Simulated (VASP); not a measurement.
A VASP calculation is set up with these files.

INCAR:
```
SYSTEM = Ir
PREC = Accurate
ENCUT = 180
EDIFF = 1E-6
NELM = 100
ALGO = Normal
LREAL = .FALSE.
LASPH = .TRUE.
ISMEAR = 1
SIGMA = 0.1
GGA = PE
LMAXMIX = 6
LWAVE = .FALSE.
LCHARG = .FALSE.
ISIF = 3
IBRION = 2
NSW = 40
EDIFFG = -0.01
```

POSCAR:
```
Ir
1
    0.0000000000     1.9584000000     1.9584000000
    1.9584000000     0.0000000000     1.9584000000
    1.9584000000     1.9584000000     0.0000000000
Ir
1
Direct
  0.0000000000   0.0000000000   0.0000000000
```

**KPOINTS**
```
Automatic mesh
0
Gamma
12 12 12
0 0 0
```

POTCAR, in this order: Ir (PBE.64 set). Program: vasp_std.

What VASP printed:

### standard output
```
...
DAV:   8    -0.876627386942E+01    0.17941E-02   -0.73342E-04  1184   0.270E-01    0.681E-01
DAV:   9    -0.876298649993E+01    0.32874E-02   -0.16954E-03  1400   0.527E-01    0.188E-02
DAV:  10    -0.876299207429E+01   -0.55744E-05   -0.27217E-06  1344   0.159E-02    0.117E-02
DAV:  11    -0.876299480821E+01   -0.27339E-05   -0.63051E-07  1072   0.577E-03    0.181E-03
DAV:  12    -0.876299512639E+01   -0.31818E-06   -0.12647E-08   584   0.105E-03
   1 F= -.87629951E+01 E0= -.87632434E+01  d E =-.876300E+01
 curvature:   0.00 expect dE= 0.000E+00 dE for cont linesearch  0.000E+00
 trial: gam= 0.00000 g(F)=  0.366E-65 g(S)=  0.254E+01 ort = 0.000E+00 (trialstep = 0.100E+01)
 search vector abs. value=  0.254E+01
 bond charge predicted
       N       E                     dE             d eps       ncg     rms          rms(c)
DAV:   1    -0.109755024255E+02   -0.22125E+01   -0.64464E+02  1320   0.370E+02    0.162E+02
DAV:   2    -0.976823497538E-01    0.10878E+02   -0.10626E+01  1192   0.553E+01    0.399E+01
DAV:   3     0.310663737711E+01    0.32043E+01   -0.50951E+00  1320   0.370E+01    0.108E+01
DAV:   4     0.330673100098E+01    0.20009E+00   -0.80639E-01  1592   0.122E+01    0.720E+00
DAV:   5     0.328664485139E+01   -0.20086E-01   -0.51603E-02  1696   0.187E+00    0.308E-01
DAV:   6     0.328534337497E+01   -0.13015E-02   -0.71781E-04  1632   0.244E-01    0.379E-01
DAV:   7     0.328516772965E+01   -0.17565E-03   -0.17014E-04  1760   0.161E-01    0.487E-02
DAV:   8     0.328516238863E+01   -0.53410E-05   -0.26632E-06  1104   0.194E-02    0.154E-02
DAV:   9     0.328516187573E+01   -0.51290E-06   -0.74957E-08   624   0.268E-03
   2 F= 0.32851619E+01 E0= 0.32852616E+01  d E =0.120482E+02
 trial-energy change:   12.048157  1 .order   13.854831   -2.535539   30.245200
 step:   0.1096(harm=  0.0773)  dis= 0.00000  next Energy=    -8.904356 (dE=-0.141E+00)
 bond charge predicted
       N       E                     dE             d eps       ncg     rms          rms(c)
DAV:   1    -0.205637444926E+02   -0.23849E+02   -0.47082E+02  1256   0.287E+02    0.482E+01
DAV:   2    -0.104544418836E+02    0.10109E+02   -0.23443E+01  1192   0.507E+01    0.495E+01
DAV:   3    -0.902708128298E+01    0.14274E+01   -0.39081E+00  1352   0.197E+01    0.231E+01
DAV:   4    -0.893056101013E+01    0.96520E-01   -0.13626E-01  1416   0.207E+00    0.687E+00
DAV:   5    -0.892845261559E+01    0.21084E-02   -0.12591E-02  1456   0.857E-01    0.156E+00
DAV:   6    -0.892918979936E+01   -0.73718E-03   -0.34201E-04  1552   0.121E-01    0.733E-01
DAV:   7    -0.892944347310E+01   -0.25367E-03   -0.22204E-04  1448   0.926E-02    0.257E-02
DAV:   8    -0.892944356378E+01   -0.90676E-07   -0.17083E-06  1184   0.111E-02
   3 F= -.89294436E+01 E0= -.89296981E+01  d E =-.166448E+00
 curvature:  -0.04 expect dE=-0.335E-02 dE for cont linesearch -0.335E-02
 ZBRENT: interpolating
 opt :   0.1232  next Energy=    -8.932632 (dE=-0.170E+00)
 bond charge predicted
       N       E                     dE             d eps       ncg     rms          rms(c)
DAV:   1    -0.893723584645E+01   -0.77924E-02   -0.12588E-01  1232   0.478E+00    0.579E-01
DAV:   2    -0.893452787788E+01    0.27080E-02   -0.62811E-03  1216   0.888E-01    0.182E-01
DAV:   3    -0.893417168678E+01    0.35619E-03   -0.14319E-03  1272   0.399E-01    0.503E-02
DAV:   4    -0.893417130377E+01    0.38301E-06   -0.35350E-05  1536   0.377E-02    0.278E-03
DAV:   5    -0.893417087816E+01    0.42561E-06   -0.42992E-07   712   0.740E-03
   4 F= -.89341709E+01 E0= -.89344177E+01  d E =-.171176E+00
 curvature:  -0.04 expect dE=-0.639E-03 dE for cont linesearch -0.639E-03
 ZBRENT: interpolating
 opt :   0.1342  next Energy=    -8.935328 (dE=-0.172E+00)
 bond charge predicted
       N       E                     dE             d eps       ncg     rms          rms(c)
DAV:   1    -0.893732582590E+01   -0.31545E-02   -0.81691E-02  1240   0.387E+00    0.470E-01
DAV:   2    -0.893558022469E+01    0.17456E-02   -0.40135E-03  1224   0.714E-01    0.149E-01
DAV:   3    -0.893534413677E+01    0.23609E-03   -0.93995E-04  1272   0.326E-01    0.405E-02
DAV:   4    -0.893534332984E+01    0.80693E-06   -0.22188E-05  1544   0.308E-02    0.209E-03
DAV:   5    -0.893534298695E+01    0.34288E-06   -0.21668E-07   640   0.508E-03
   5 F= -.89353430E+01 E0= -.89355818E+01  d E =-.172348E+00
 curvature:  -0.07 expect dE=-0.192E-07 dE for cont linesearch -0.192E-07
 trial: gam= 0.00000 g(F)=  0.880E-64 g(S)=  0.288E-06 ort =-0.855E-03 (trialstep = 0.827E+00)
 search vector abs. value=  0.288E-06
 reached required accuracy - stopping structural energy minimisation
```

OUTCAR:
```
------------------------ aborting loop because EDIFF is reached ----------------------------------------
  FORCE on cell =-STRESS in cart. coord.  units (eV):
  Direction    XX          YY          ZZ          XY          YZ          ZX
  --------------------------------------------------------------------------------------
  Total        0.0014111      0.0014111      0.0014111      0.0000000      0.0000000      0.0000000
  in kB        0.1634229      0.1634229      0.1634229      0.0000000      0.0000000      0.0000000
  external PRESSURE =       0.1634229 kB  Pullay stress =       0.0000000 kB
  volume of cell :       13.83
      direct lattice vectors                 reciprocal lattice vectors
     0.000000000  1.905343448  1.905343448    -0.262419881  0.262419881  0.262419881
     1.905343448  0.000000000  1.905343448     0.262419881 -0.262419881  0.262419881
     1.905343448  1.905343448  0.000000000     0.262419881  0.262419881 -0.262419881
 POSITION                                       TOTAL-FORCE (eV/Angst)
 -----------------------------------------------------------------------------------
      0.00000      0.00000      0.00000        -0.000000     -0.000000     -0.000000
 -----------------------------------------------------------------------------------
    total drift:                               -0.000000     -0.000000     -0.000000
  FREE ENERGIE OF THE ION-ELECTRON SYSTEM (eV)
  ---------------------------------------------------
  free  energy   TOTEN  =        -8.9353429870 eV

  energy  without entropy=       -8.9360595448  energy(sigma->0) =       -8.93558184

 reached required accuracy - stopping structural energy minimisation
```
(Selected blocks of OUTCAR.)

Read the log: what went wrong, and how is it fixed?

The cause: ENCUT is too low for a cell relaxation, so Pulay stress biases the volume. The run ends without an error. Against the sound run, the energy per atom (σ→0) decreases by 0.068 eV/atom; the printed pressure is near zero in both runs and so gives no warning; the volume falls by 4.6 %. To mend it, set ENCUT = 400.

The mended run (PBE GGA, plane waves, VASP's PBE PAW potentials (set 64)) converges, and its OSZICAR ends with
```
   7 F= -.88670372E+01 E0= -.88673216E+01  d E =-.173816E-05
```

The compound is Ir in the fcc structure.
